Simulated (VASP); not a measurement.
All values below come from PBE GGA + U (Dudarev), VASP's PBE PAW potentials (set 64) (plane waves; VASP).

VASP ran on this input.

### INCAR
```
# general
SYSTEM  =TiN
PREC    =Accurate
ENCUT   =400   # plane-wave cut-off (eV)
LREAL   =.FALSE.
LASPH   =.TRUE.   # aspherical one-centre terms

# electronic loop
EDIFF   =1E-6   # SCF stop (eV)
NELM    =100
ALGO    =Normal
LMAXMIX =4   # l cut-off of mixed one-centre charges

# smearing
ISMEAR  =-1
SIGMA   =0.05   # width (eV)

# functional
GGA     =PE   # PBE

# DFT+U
LDAU    =.TRUE.
LDAUTYPE=2   # Dudarev
LDAUL   =2 -1
LDAUU   =4.0 0
LDAUJ   =0 0

# ions
ISIF    =2   # forces and stress, cell fixed

# output
LWAVE   =.FALSE.
LCHARG  =.FALSE.
```

POSCAR:
```
TiN
2.1414070
  0.0000000000   1.0000000000   1.0000000000
  1.0000000000   0.0000000000   1.0000000000
  1.0000000000   1.0000000000   0.0000000000
Ti N
1 1
Cart
  0.0000000000   0.0000000000   0.0000000000
  1.0000000000   1.0000000000   1.0000000000
```

### KPOINTS
```
Automatic mesh
0
Gamma
  17 17 17
0 0 0
```

POTCAR, in this order: Ti_sv N (PBE.64 set). Program: vasp_std.

The resulting files:

### OUTCAR
```
 ion  position               nearest neighbor table
   1  0.000  0.000  0.000-   2 2.14   2 2.14   2 2.14   2 2.14   2 2.14   2 2.14
   2  0.500  0.500  0.500-   1 2.14   1 2.14   1 2.14   1 2.14   1 2.14   1 2.14
  LATTYP: Found a face centered cubic cell.
 ALAT       =     4.2828140000
 Subroutine PRICEL returns:
 Original cell was already a primitive cell.
 Subroutine GETGRP returns: Found 48 space group operations
The static configuration has the point symmetry O_h .
The dynamic configuration has the point symmetry O_h .
 Subroutine INISYM returns: Found 48 space group operations
 Subroutine IBZKPT returns following result:
 Found    165 irreducible k-points:

 Following reciprocal coordinates:
            Coordinates               Weight
  0.000000  0.000000  0.000000      1.000000
  0.058824  0.000000  0.000000      8.000000
  0.117647  0.000000  0.000000      8.000000
  0.176471  0.000000  0.000000      8.000000
  0.235294  0.000000  0.000000      8.000000
  0.294118  0.000000  0.000000      8.000000
  0.352941  0.000000  0.000000      8.000000
  0.411765  0.000000  0.000000      8.000000
  0.470588  0.000000  0.000000      8.000000
  0.058824  0.058824  0.000000      6.000000
  0.117647  0.058824  0.000000     24.000000
  0.176471  0.058824  0.000000     24.000000
  0.235294  0.058824  0.000000     24.000000
  0.294118  0.058824  0.000000     24.000000
  0.352941  0.058824  0.000000     24.000000
  0.411765  0.058824  0.000000     24.000000
  0.470588  0.058824  0.000000     24.000000
 -0.470588  0.058824  0.000000     24.000000
 -0.411765  0.058824  0.000000     24.000000
 -0.352941  0.058824  0.000000     24.000000
 -0.294118  0.058824  0.000000     24.000000
 -0.235294  0.058824  0.000000     24.000000
 -0.176471  0.058824  0.000000     24.000000
 -0.117647  0.058824  0.000000     24.000000
...
```

**OSZICAR**
```
       N       E                     dE             d eps       ncg     rms          rms(c)
DAV:   1     0.128148835723E+03    0.12815E+03   -0.76579E+03  3976   0.141E+03
DAV:   2    -0.114801464489E+02   -0.13963E+03   -0.13370E+03  4192   0.380E+02
DAV:   3    -0.220815004531E+02   -0.10601E+02   -0.10329E+02  4784   0.106E+02
DAV:   4    -0.225230045582E+02   -0.44150E+00   -0.44078E+00  5444   0.210E+01
DAV:   5    -0.225376091696E+02   -0.14605E-01   -0.14603E-01  5124   0.322E+00    0.177E+01
DAV:   6    -0.167132204944E+02    0.58244E+01   -0.33435E+01  4928   0.725E+01    0.608E+00
DAV:   7    -0.165800456903E+02    0.13317E+00   -0.24898E+00  4568   0.192E+01    0.409E+00
DAV:   8    -0.166139208737E+02   -0.33875E-01   -0.90950E-01  4180   0.126E+01    0.326E+00
DAV:   9    -0.165522172246E+02    0.61704E-01   -0.15020E-01  4216   0.597E+00    0.103E+00
DAV:  10    -0.165500834612E+02    0.21338E-02   -0.95491E-02  4240   0.451E+00    0.699E-01
DAV:  11    -0.165465015748E+02    0.35819E-02   -0.15765E-02  4224   0.191E+00    0.709E-02
DAV:  12    -0.165465038934E+02   -0.23186E-05   -0.48578E-04  6312   0.290E-01    0.209E-02
DAV:  13    -0.165465124910E+02   -0.85976E-05   -0.29709E-05  4568   0.616E-02    0.121E-02
DAV:  14    -0.165465126001E+02   -0.10908E-06   -0.97536E-06  4312   0.460E-02
   1 F= -.16546513E+02 E0= -.16543084E+02  d E =-.685672E-02
```

**OUTCAR**
```
------------------------ aborting loop because EDIFF is reached ----------------------------------------
  FORCE on cell =-STRESS in cart. coord.  units (eV):
  Direction    XX          YY          ZZ          XY          YZ          ZX
  --------------------------------------------------------------------------------------
  Total        0.1150636      0.1150636      0.1150636     -0.0000000     -0.0000000      0.0000000
  in kB        9.3868731      9.3868731      9.3868731     -0.0000000     -0.0000000      0.0000000
  external PRESSURE =       9.3868731 kB  Pullay stress =       0.0000000 kB
  volume of cell :       19.64
      direct lattice vectors                 reciprocal lattice vectors
     0.000000000  2.141407000  2.141407000    -0.233491345  0.233491345  0.233491345
     2.141407000  0.000000000  2.141407000     0.233491345 -0.233491345  0.233491345
     2.141407000  2.141407000  0.000000000     0.233491345  0.233491345 -0.233491345
 POSITION                                       TOTAL-FORCE (eV/Angst)
 -----------------------------------------------------------------------------------
      0.00000      0.00000      0.00000        -0.000000      0.000000     -0.000000
      2.14141      2.14141      2.14141         0.000000     -0.000000      0.000000
 -----------------------------------------------------------------------------------
    total drift:                                0.000000     -0.000000      0.000000
  FREE ENERGIE OF THE ION-ELECTRON SYSTEM (eV)
  ---------------------------------------------------
  free  energy   TOTEN  =       -16.5465126001 eV

  energy  without entropy=      -16.5396558787  energy(sigma->0) =      -16.54308424
```
(Selected blocks of OUTCAR.)

At this cut-off the stress carries a Pulay error, which pulls relaxed volumes low.

The structure comes from a computed database's TiN entry; how it stands against other phases isn't given here. The cell was not relaxed at this level. The run is one of a series of settings (LDAU = .TRUE., LDAUJ = 0 0, LDAUL = 2 -1, LDAUTYPE = 2, LDAUU = 4.0 0 against the base run), some of them coarse on purpose. The electron count is odd and the run is not spin-polarised, which forces a metal.
